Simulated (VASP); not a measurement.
Level of theory: PBE GGA, VASP's PBE PAW potentials (set 64) (plane waves; VASP 6.6.1).

VASP input:

File POSCAR:
```
ZnGeP2
1
   -2.7513196416     2.7513196416     5.4087156592
    2.7513196416    -2.7513196416     5.4087156592
    2.7513196416     2.7513196416    -5.4087156592
Zn Ge P
2 2 4
Direct
  0.0000000000   0.0000000000   0.0000000000
  0.7500000000   0.2500000000   0.5000000000
  0.5000000000   0.5000000000   0.0000000000
  0.2500000000   0.7500000000   0.5000000000
  0.8750000000   0.8707994515   0.4957994515
  0.1292005485   0.6250000000   0.0042005485
  0.3750000000   0.3792005485   0.5042005485
  0.6207994515   0.1250000000   0.9957994515
```

File KPOINTS:
```
kpoints
0
gamma
  7 7 7
0 0 0
```

**INCAR**
```
SYSTEM  =  ZnGeP2
PREC  =  Accurate; ENCUT  =  400; LREAL  =  .FALSE.
LASPH  =  .TRUE.
EDIFF  =  1E-7; NELM  =  100; ALGO  =  Normal
LMAXMIX  =  4
ISMEAR  =  -5
GGA  =  PE
ISIF  =  2
LWAVE  =  .FALSE.; LCHARG  =  .TRUE.; LORBIT  =  11
NEDOS  =  601
LEFG  =  .TRUE.
```

POTCAR, in this order: Zn Ge_d P (PBE.64 set). Program: vasp_std.

The run wrote:

OUTCAR:
```
 ion  position               nearest neighbor table
   1  0.000  0.000  0.000-   6 2.38   8 2.38   5 2.38   7 2.38
   2  0.750  0.250  0.500-   7 2.38   5 2.38   8 2.38   6 2.38
   3  0.500  0.500  0.000-   5 2.36   6 2.36   7 2.36   8 2.36
   4  0.250  0.750  0.500-   5 2.36   6 2.36   7 2.36   8 2.36
   5  0.875  0.871  0.496-   3 2.36   4 2.36   1 2.38   2 2.38
   6  0.129  0.625  0.004-   3 2.36   4 2.36   1 2.38   2 2.38
   7  0.375  0.379  0.504-   3 2.36   4 2.36   2 2.38   1 2.38
   8  0.621  0.125  0.996-   3 2.36   4 2.36   2 2.38   1 2.38
  LATTYP: Found a body centered tetragonal cell.
 ALAT       =     5.5026392832
 C/A-ratio  =     1.9658623365
 Subroutine PRICEL returns:
 Original cell was already a primitive cell.
 Subroutine GETGRP returns: Found  8 space group operations
The static configuration has the point symmetry S_4 .
 The point group associated with its full space group is D_2d.
The dynamic configuration has the point symmetry S_4 .
 Subroutine INISYM returns: Found  8 space group operations
 Subroutine IBZKPT returns following result:
 Found     40 irreducible k-points:

 Following reciprocal coordinates:
            Coordinates               Weight
  0.000000  0.000000  0.000000      1.000000
  0.142857 -0.000000  0.000000      8.000000
  0.285714  0.000000  0.000000      8.000000
  0.428571  0.000000 -0.000000      8.000000
  0.142857  0.142857  0.000000      8.000000
  0.285714  0.142857 -0.000000     16.000000
  0.428571  0.142857 -0.000000     16.000000
 -0.428571  0.142857  0.000000     16.000000
 -0.285714  0.142857  0.000000     16.000000
 -0.142857  0.142857  0.000000      4.000000
  0.285714  0.285714 -0.000000      8.000000
  0.428571  0.285714 -0.000000     16.000000
 -0.428571  0.285714  0.000000     16.000000
 -0.285714  0.285714  0.000000      4.000000
  0.428571  0.428571 -0.000000      8.000000
 -0.428571  0.428571  0.000000      4.000000
  0.142857  0.142857  0.142857      8.000000
  0.285714  0.142857  0.142857     16.000000
 -0.142857  0.142857  0.142857      4.000000
  0.285714  0.285714  0.142857      8.000000
  0.428571  0.285714  0.142857      8.000000
 -0.285714  0.285714  0.142857      8.000000
 -0.142857  0.285714  0.142857      8.000000
 -0.428571  0.428571  0.142857      8.000000
 -0.285714  0.428571  0.142857     16.000000
 -0.142857  0.428571  0.142857      8.000000
 -0.428571 -0.428571  0.142857      8.000000
 -0.285714 -0.428571  0.142857     16.000000
 -0.142857 -0.428571  0.142857      8.000000
 -0.285714 -0.285714  0.142857      8.000000
 -0.142857 -0.285714  0.142857      8.000000
 -0.142857 -0.142857  0.142857      2.000000
 -0.285714  0.285714  0.285714      4.000000
 -0.428571  0.428571  0.285714      8.000000
 -0.285714  0.428571  0.285714      8.000000
 -0.428571 -0.428571  0.285714      8.000000
 -0.285714 -0.428571  0.285714      8.000000
 -0.285714 -0.285714  0.285714      2.000000
 -0.428571  0.428571  0.428571      4.000000
 -0.428571 -0.428571  0.428571      2.000000
   k-points           NKPTS =     40   k-points in BZ     NKDIM =     40   number of bands    NBANDS=     43
   number of dos      NEDOS =    601   number of ions     NIONS =      8
   total plane-waves  NPLWV = 110592
   dimension x,y,z NGX =    48 NGY =   48 NGZ =   48
   dimension x,y,z NGXF=    96 NGYF=   96 NGZF=   96
   ions per type =               2   2   4
   PREC   = accura    normal or accurate (medium, high low for compatibility)
   ISTART =      0    job   : 0-new  1-cont  2-samecut
   ICHARG =      2    charge: 1-file 2-atom 10-const
   ISPIN  =      1    spin polarized calculation?
   LNONCOLLINEAR =      F non collinear calculations
...
```

**OSZICAR**
```
       N       E                     dE             d eps       ncg     rms          rms(c)
DAV:   1     0.618579601742E+03    0.61858E+03   -0.29051E+04  4103   0.264E+03
DAV:   2     0.744900595527E+02   -0.54409E+03   -0.53040E+03  3448   0.730E+02
DAV:   3    -0.292675267318E+02   -0.10376E+03   -0.10234E+03  3791   0.190E+02
DAV:   4    -0.355368661240E+02   -0.62693E+01   -0.62445E+01  4221   0.539E+01
DAV:   5    -0.356853102597E+02   -0.14844E+00   -0.14829E+00  4130   0.875E+00    0.104E+01
DAV:   6    -0.345880709810E+02    0.10972E+01   -0.32024E+00  4772   0.340E+01    0.716E+00
DAV:   7    -0.345705796727E+02    0.17491E-01   -0.23629E+00  4106   0.780E+00    0.310E+00
DAV:   8    -0.345599509326E+02    0.10629E-01   -0.80267E-02  4223   0.200E+00    0.135E+00
DAV:   9    -0.345588605519E+02    0.10904E-02   -0.28143E-02  4597   0.133E+00    0.202E-01
DAV:  10    -0.345589374913E+02   -0.76939E-04   -0.28719E-03  4231   0.690E-01    0.106E-01
DAV:  11    -0.345592276755E+02   -0.29018E-03   -0.69100E-04  4042   0.215E-01    0.568E-02
DAV:  12    -0.345592946084E+02   -0.66933E-04   -0.12049E-04  3930   0.121E-01    0.128E-02
DAV:  13    -0.345593061728E+02   -0.11564E-04   -0.28103E-05  4349   0.278E-02    0.508E-03
DAV:  14    -0.345593073459E+02   -0.11731E-05   -0.23568E-06  4024   0.149E-02    0.170E-03
DAV:  15    -0.345593075375E+02   -0.19159E-06   -0.61619E-07  3621   0.579E-03    0.828E-04
DAV:  16    -0.345593075339E+02    0.35616E-08   -0.44221E-08  2248   0.141E-03
   1 F= -.34559308E+02 E0= -.34559308E+02  d E =0.000000E+00
```

**OUTCAR**
```
------------------------ aborting loop because EDIFF is reached ----------------------------------------
  FORCE on cell =-STRESS in cart. coord.  units (eV):
  Direction    XX          YY          ZZ          XY          YZ          ZX
  --------------------------------------------------------------------------------------
  Total       -0.1074831     -0.1074831      0.0534577      0.0000000      0.0000000      0.0000000
  in kB       -1.0515129     -1.0515129      0.5229790      0.0000000      0.0000000      0.0000000
  external PRESSURE =      -0.5266823 kB  Pullay stress =       0.0000000 kB
  volume of cell :      163.77
      direct lattice vectors                 reciprocal lattice vectors
    -2.751319642  2.751319642  5.408715659     0.000000000  0.181730975  0.092443388
     2.751319642 -2.751319642  5.408715659     0.181730975  0.000000000  0.092443388
     2.751319642  2.751319642 -5.408715659     0.181730975  0.181730975  0.000000000
  FREE ENERGIE OF THE ION-ELECTRON SYSTEM (eV)
  ---------------------------------------------------
  free  energy   TOTEN  =       -34.5593075339 eV

  energy  without entropy=      -34.5593075339  energy(sigma->0) =      -34.55930753

 total charge

# of ion       s       p       d       tot
------------------------------------------
    1        0.573   0.534   9.745  10.851
    2        0.573   0.534   9.745  10.851
    3        1.103   1.202  10.077  12.382
    4        1.103   1.202  10.077  12.382
    5        1.035   1.476   0.000   2.511
    6        1.035   1.476   0.000   2.511
    7        1.035   1.476   0.000   2.511
    8        1.035   1.476   0.000   2.511
--------------------------------------------------
tot          7.490   9.374  39.646  56.509

 Electric field gradients after diagonalization (V/A^2)
 (convention: |V_zz| > |V_xx| > |V_yy|)
----------------------------------------------------------------------
 ion       V_xx      V_yy      V_zz     asymmetry (V_yy - V_xx)/ V_zz
----------------------------------------------------------------------
   1      -3.553    -3.542     7.095       0.001
   2      -3.553    -3.542     7.095       0.001
   3      -0.599    -0.585     1.185       0.012
   4      -0.599    -0.585     1.185       0.012
   5      62.083     8.099   -70.183       0.769
   6      62.084     8.099   -70.183       0.769
   7      62.084     8.099   -70.183       0.769
   8      62.083     8.099   -70.183       0.769
```
(Selected blocks of OUTCAR.)

The compound is ZnGeP2 in the chalcopyrite structure. It was relaxed first.
